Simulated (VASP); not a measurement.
# NiMoIrPdW (P-3m1) in VASP: single point with PBE

Aim: the single point of NiMoIrPdW with PBE.

Everything below comes from runs of VASP 6.6.1. Logs are shortened: lines on timing, memory, paths and dates and some standing lists are left out, and cuts for length are marked.

## (1) The cell of the first run

It takes space group P-3m1 (No. 164, trigonal). The conventional cell has a = 2.771 Å, b = 2.771 Å, c = 22.020 Å, α = 90.00°, β = 90.00°, γ = 120.00°. Ni (site symmetry 3m) has 3 Mo at 2.55 Å and 3 Pd at 2.65 Å and 6 Ni at 2.77 Å within 3.4 Å. Within 3.4 Å of Mo (site symmetry 3m) lie 3 Ni at 2.55 Å and 3 Ir at 2.76 Å and 6 Mo at 2.77 Å. Within 3.5 Å of Pd (site symmetry 3m) lie 3 Ni at 2.65 Å and 9 Pd at 2.77 to 2.84 Å. Ir (site symmetry 3m) has 3 Mo at 2.76 Å and 3 W at 2.77 Å and 6 Ir at 2.77 Å within 3.6 Å. W (site symmetry 3m) has 3 Ir at 2.77 Å and 9 W at 2.77 to 2.93 Å within 3.6 Å.

## (2) Single point, PBE, collinear spin, ferromagnetic start

INCAR reads:

```
SYSTEM = NiMoIrPdW
PREC     = Accurate       ! precision mode
ENCUT    = 520            ! plane-wave cutoff, eV
EDIFF    = 1E-6           ! SCF threshold, eV
ISMEAR   = -1             ! smearing method
SIGMA    = 0.05           ! smearing width, eV
LREAL    = .False.        ! projectors in reciprocal space
LASPH    = .True.         ! aspherical terms in the spheres
NELM     = 150            ! most SCF steps
ALGO     = Normal         ! electronic algorithm
ISIF     = 2              ! what is computed and relaxed
LWAVE    = .False.        ! write WAVECAR
LCHARG   = .False.        ! write CHGCAR
ISPIN    = 2              ! spin polarisation
MAGMOM   = 1 1 1 1 0 0 0.6 0.6 0 0 ! initial moments
LORBIT   = 11             ! projections on sites
LMAXMIX  = 4              ! l up to which the mixer works
GGA      = PE             ! functional
NBANDS   = 72             ! bands
```

KPOINTS reads:

```
regular mesh
0
Gamma
  8 8 1
  0 0 0
```

POSCAR reads:

```
NiMoIrPdW
1.0
    2.7708500000      0.0000000000      0.0000000000
   -1.3854300000      2.3996300000      0.0000000000
    0.0000000000      0.0000000000     22.0196100000
Ni Mo Pd Ir W
2 2 2 2 2
Direct
    0.3333300000      0.6666700000      0.8508100000
    0.6666700000      0.3333300000      0.1491900000
    0.6666700000      0.3333300000      0.7605900000
    0.3333300000      0.6666700000      0.2394100000
    0.3333300000      0.6666700000      0.0532900000
    0.6666700000      0.3333300000      0.9467100000
    0.3333300000      0.6666700000      0.6582700000
    0.6666700000      0.3333300000      0.3417300000
    0.3333300000      0.6666700000      0.4441800000
    0.6666700000      0.3333300000      0.5558200000
```

Potentials or basis: VASP PAW PBE potentials, release 64 (Ni, Mo_sv, Pd, Ir, W_sv).

Run with:

```console
cat potpaw_PBE.64/Ni/POTCAR potpaw_PBE.64/Mo_sv/POTCAR potpaw_PBE.64/Pd/POTCAR potpaw_PBE.64/Ir/POTCAR potpaw_PBE.64/W_sv/POTCAR > POTCAR
mpirun -np 1 vasp_std > vasp.out
```

OUTCAR:

```text
SYSTEM = NiMoIrPdW
   PREC = Accurate
   ENCUT = 520
   EDIFF = 1E-6
   ISMEAR = -1
   LREAL = .False.
   LASPH = .True.
   NELM = 150
   ISIF = 2
   ISPIN = 2
   LORBIT = 11
   GGA = PE

 ion  position               nearest neighbor table
   1  0.333  0.667  0.851-   3 2.55   3 2.55   3 2.55   6 2.65   6 2.65   6 2.65
   2  0.667  0.333  0.149-   4 2.55   4 2.55   4 2.55   5 2.65   5 2.65   5 2.65
   3  0.667  0.333  0.761-   1 2.55   1 2.55   1 2.55   7 2.76   7 2.76   7 2.76
   4  0.333  0.667  0.239-   2 2.55   2 2.55   2 2.55   8 2.76   8 2.76   8 2.76
   5  0.333  0.667  0.053-   2 2.65   2 2.65   2 2.65   6 2.84   6 2.84   6 2.84
   6  0.667  0.333  0.947-   1 2.65   1 2.65   1 2.65   5 2.84   5 2.84   5 2.84
   7  0.333  0.667  0.658-   3 2.76   3 2.76   3 2.76  10 2.77  10 2.77  10 2.77
   8  0.667  0.333  0.342-   4 2.76   4 2.76   4 2.76   9 2.77   9 2.77   9 2.77
   9  0.333  0.667  0.444-   8 2.77   8 2.77   8 2.77  10 2.93  10 2.93  10 2.93
  10  0.667  0.333  0.556-   7 2.77   7 2.77   7 2.77   9 2.93   9 2.93   9 2.93

  LATTYP: Found a hexagonal cell.
 ALAT       =     2.7708500000
 C/A-ratio  =     7.9468791165

  Lattice vectors:

 A1 = (   2.7708500000,   0.0000000000,   0.0000000000)
 A2 = (  -1.3854300000,   2.3996300000,   0.0000000000)
 A3 = (   0.0000000000,   0.0000000000,  22.0196100000)

Analysis of symmetry for initial positions (statically):
=====================================================================
 Subroutine PRICEL returns:
 Original cell was already a primitive cell.

 Routine SETGRP: Setting up the symmetry group for a
 hexagonal supercell.

 Subroutine GETGRP returns: Found  4 space group operations
 (whereof  4 operations were pure point group operations)
 out of a pool of 24 trial point group operations.

The static configuration has the point symmetry C_2h.

Analysis of symmetry for dynamics (positions and initial velocities):
=====================================================================
 Subroutine PRICEL returns:
 Original cell was already a primitive cell.

 Routine SETGRP: Setting up the symmetry group for a
 hexagonal supercell.

 Subroutine GETGRP returns: Found  4 space group operations
 (whereof  4 operations were pure point group operations)
 out of a pool of 24 trial point group operations.

The dynamic configuration has the point symmetry C_2h.

Analysis of structural, dynamic, and magnetic symmetry:
=====================================================================
 Subroutine PRICEL returns:
 Original cell was already a primitive cell.

 Routine SETGRP: Setting up the symmetry group for a
 hexagonal supercell.

 Subroutine GETGRP returns: Found  4 space group operations
 (whereof  4 operations were pure point group operations)
 out of a pool of 24 trial point group operations.

The overall configuration has the point symmetry C_2h.

 Subroutine INISYM returns: Found  4 space group operations
 (whereof  4 operations are pure point group operations),
 and found     1 'primitive' translations

----------------------------------------------------------------------------------------

                                     Primitive cell

  volume of cell :     146.4087

  direct lattice vectors                    reciprocal lattice vectors
     2.770850000  0.000000000  0.000000000     0.360900085  0.208366208  0.000000000
    -1.385430000  2.399630000  0.000000000     0.000000000  0.416730913  0.000000000
     0.000000000  0.000000000 22.019610000     0.000000000  0.000000000  0.045414065

  length of vectors
     2.770850000  2.770855540 22.019610000     0.416731746  0.416730913  0.045414065

  position of ions in fractional coordinates (direct lattice)
     0.333330000  0.666670000  0.850810000
     0.666670000  0.333330000  0.149190000
     0.666670000  0.333330000  0.760590000
     0.333330000  0.666670000  0.239410000
     0.333330000  0.666670000  0.053290000
     0.666670000  0.333330000  0.946710000
     0.333330000  0.666670000  0.658270000
     0.666670000  0.333330000  0.341730000
     0.333330000  0.666670000  0.444180000
[... 72 lines left out ...]
 SYSTEM =  NiMoIrPdW
   PREC   = accura    normal or accurate (medium, high low for compatibility)
   ISTART =      0    job   : 0-new  1-cont  2-samecut
   ICHARG =      2    charge: 1-file 2-atom 10-const
   ISPIN  =      2    spin polarized calculation?
   LNONCOLLINEAR =      F non collinear calculations
   LSORBIT =      F    spin-orbit coupling
   LASPH  =      T    aspherical Exc in radial PAW
   ENCUT  =  520.0 eV  38.22 Ry    6.18 a.u.   5.15  5.15 40.94*2*pi/ulx,y,z
   NELM   =    150;   NELMIN=  2; NELMDL= -5     # of ELM steps
   EDIFF  = 0.1E-05   stopping-criterion for ELM
   LREAL  =      F    real-space projection
   EDIFFG = 0.1E-04   stopping-criterion for IOM
   NSW    =      0    number of steps for IOM
   IBRION =     -1    ionic relax: 0-MD 1-quasi-New 2-CG
   NFREE  =      0    steps in history (QN), initial steepest desc. (CG)
   ISIF   =      2    stress and relaxation
   ISYM   =      2    0-nonsym 1-usesym 2-fastsym
   POTIM  = 0.5000    time-step for ionic-motion
   TEBEG  =    0.0;   TEEND  =   0.0 temperature during run
   PSTRESS=    0.0 pullay stress
   NELECT =     114.0000    total number of electrons
   NUPDOWN=      -1.0000    fix difference up-down
   EMIN   =  10.00;   EMAX   =-10.00  energy-range for DOS
   EFERMI =   0.00;   METHOD = LEGACY
   ISMEAR =    -1;   SIGMA  =   0.05  broadening in eV -4-tet -1-fermi 0-gaus
   EFERMI_NEDOS =   21; number of points for ismear=-14 and -15
   IALGO  =     38    algorithm
   IMIX   =      4    mixing-type and parameters
     AMIX     =   0.40;   BMIX     =  1.00
     AMIX_MAG =   1.60;   BMIX_MAG =  1.00
  volume/ion in A,a.u.               =      14.64        98.80
  Fermi-wavevector in a.u.,A,eV,Ry     =   1.506101  2.846118 30.862649  2.268341
  Thomas-Fermi vector in A             =   2.616863
   LORBIT       =     11    0 simple, 1 ext, 2 COOP (PROOUT), +10 PAW based schemes
   GGA     = PE    functional components
   LHFCALC =     F    Hartree Fock is set to
   AEXX    =    0.0000 exact exchange contribution
   IVDW    =     0    specifies the selected vdW correction
   LEPSILON=     F    determine dielectric tensor
   LRPA    =     F    only Hartree local field effects (RPA)
 spin polarized calculation
  energy-cutoff  :      520.00
  volume of cell :      146.41
 maximum number of plane-waves:      3961
 NGX is ok and might be reduce to    24
   NGX = 11   NGY = 11   NGZ = 81

 number of electron     113.9999985 magnetization       0.0435341

 number of electron     113.9999984 magnetization      -0.0014322

 Free energy of the ion-electron system (eV)
  ---------------------------------------------------
  ext. energy  EPLUGINS =         0.00000000
  ---------------------------------------------------
  free energy    TOTEN  =       -86.92423178 eV

  energy without entropy =      -86.82479224  energy(sigma->0) =      -86.87451201

 E-fermi :  10.2024     XC(G=0): -13.3206

 val. band max:       10.2024393966   @ k =   0.2500   0.2500   0.0000
 cond. band min:      10.2024524718   @ k =  -0.2500   0.5000   0.0000
 fundamental gap:      0.0000130752
 Fermi energy:        10.2024480306

 spin component 1

 k-point     1 :       0.0000    0.0000    0.0000
  band No.  band energies     occupation
      1     -63.6155      1.00000
      2     -63.5786      1.00000
      3     -50.7689      1.00000
      4     -50.7689      1.00000
      5     -28.1614      1.00000
      6     -27.6974      1.00000
[... 1501 lines left out ...]
     68      14.9823      0.00000
     69      15.0930      0.00000
 Fermi energy:        10.2024480306

 spin component 2

 k-point     1 :       0.0000    0.0000    0.0000
  band No.  band energies     occupation
      1     -63.6155      1.00000
      2     -63.5786      1.00000
      3     -50.7689      1.00000
      4     -50.7689      1.00000
      5     -28.1614      1.00000
      6     -27.6974      1.00000
[... 1501 lines left out ...]
     68      14.9823      0.00000
     69      15.0929      0.00000
 [bands above 69 left out]

------------------------ aborting loop because EDIFF is reached ----------------------------------------

  FORCE on cell =-STRESS in cart. coord.  units (eV):
  Direction    XX          YY          ZZ          XY          YZ          ZX
  --------------------------------------------------------------------------------------
  -------------------------------------------------------------------------------------
  Total        0.3788222      0.3793518      0.1784873      0.0004569     -0.0001114      0.0001932
  in kB        4.1455203      4.1513157      1.9532188      0.0049998     -0.0012193      0.0021147
  external PRESSURE =       3.4166849 kB  Pullay stress =       0.0000000 kB

 VOLUME and BASIS-vectors are now :
 -----------------------------------------------------------------------------
  energy-cutoff  :      520.00
  volume of cell :      146.41
      direct lattice vectors                 reciprocal lattice vectors
     2.770850000  0.000000000  0.000000000     0.360900085  0.208366208  0.000000000
    -1.385430000  2.399630000  0.000000000     0.000000000  0.416730913  0.000000000
     0.000000000  0.000000000 22.019610000     0.000000000  0.000000000  0.045414065

 POSITION                                       TOTAL-FORCE (eV/Angst)
 -----------------------------------------------------------------------------------
     -0.00002      1.59976     18.73450         0.000085     -0.000049      0.052438
      1.38544      0.79987      3.28511        -0.000085      0.000049     -0.052438
      1.38544      0.79987     16.74790        -0.000136      0.000079     -0.051412
     -0.00002      1.59976      5.27171         0.000136     -0.000079      0.051412
     -0.00002      1.59976      1.17343         0.000033     -0.000019     -0.008066
      1.38544      0.79987     20.84618        -0.000033      0.000019      0.008066
     -0.00002      1.59976     14.49485         0.000151     -0.000087      0.003210
      1.38544      0.79987      7.52476        -0.000151      0.000087     -0.003210
     -0.00002      1.59976      9.78067         0.000094     -0.000055     -0.038638
      1.38544      0.79987     12.23894        -0.000094      0.000055      0.038638
 -----------------------------------------------------------------------------------
    total drift:                                0.000000      0.000000      0.000000

  FREE ENERGIE OF THE ION-ELECTRON SYSTEM (eV)
  ---------------------------------------------------
  free  energy   TOTEN  =       -86.9242317762 eV

  energy  without entropy=      -86.8247922379  energy(sigma->0) =      -86.87451201

 total charge

# of ion       s       p       d       tot
------------------------------------------
    1        0.477   0.422   8.317   9.216
    2        0.477   0.422   8.317   9.216
    3        2.381   6.194   3.933  12.507
    4        2.381   6.194   3.933  12.507
    5        0.485   0.447   8.479   9.411
    6        0.485   0.447   8.479   9.411
    7        0.693   0.733   6.973   8.399
    8        0.693   0.733   6.973   8.399
    9        2.406   6.323   3.337  12.066
   10        2.406   6.323   3.337  12.066
--------------------------------------------------
tot         12.882  28.237  62.081 103.200

 magnetization (x)

# of ion       s       p       d       tot
------------------------------------------
    1       -0.000   0.000  -0.000  -0.000
    2       -0.000   0.000  -0.000  -0.000
    3       -0.000   0.000  -0.000  -0.000
    4       -0.000   0.000  -0.000  -0.000
    5       -0.000   0.000  -0.000  -0.000
    6       -0.000   0.000  -0.000  -0.000
    7       -0.000  -0.000  -0.000  -0.000
    8       -0.000  -0.000  -0.000  -0.000
    9        0.000  -0.000   0.000   0.000
   10        0.000  -0.000   0.000   0.000
--------------------------------------------------
tot         -0.000   0.000  -0.001  -0.001
```

Run time: 41 min. Hardware: 1 thread of Oxide Virtual Turin-like, shared host; peak memory 0.6 GiB.

Results:

```
Free energy                                           : -86.9242 eV
Pressure                                              : 0.3 GPa
Largest force                                         : 0.052 eV/Å
Band gap on the k mesh                                : zero (filled and empty bands overlap)
Net moment                                            : 0.00 μB per cell
Valence electrons inside the program's atomic spheres : Ni 9.22; Mo 12.51; Pd 9.41; Ir 8.40; W 12.07
```

Forces in eV/Å, atoms in the order of the input:
```
Ni   0.000  0.000  0.052
Ni   0.000  0.000 -0.052
Mo   0.000  0.000 -0.051
Mo   0.000  0.000  0.051
Pd   0.000  0.000 -0.008
Pd   0.000  0.000  0.008
Ir   0.000  0.000  0.003
Ir   0.000  0.000 -0.003
W    0.000  0.000 -0.039
W    0.000  0.000  0.039
```

Stress tensor (GPa, compression positive):
```
0.41 0.00 0.00
0.00 0.42 0.00
0.00 0.00 0.20
```

Caveat: the moments typed at the start vanished in this run; spin-orbit coupling is left out, which moves the levels of the heavy elements.
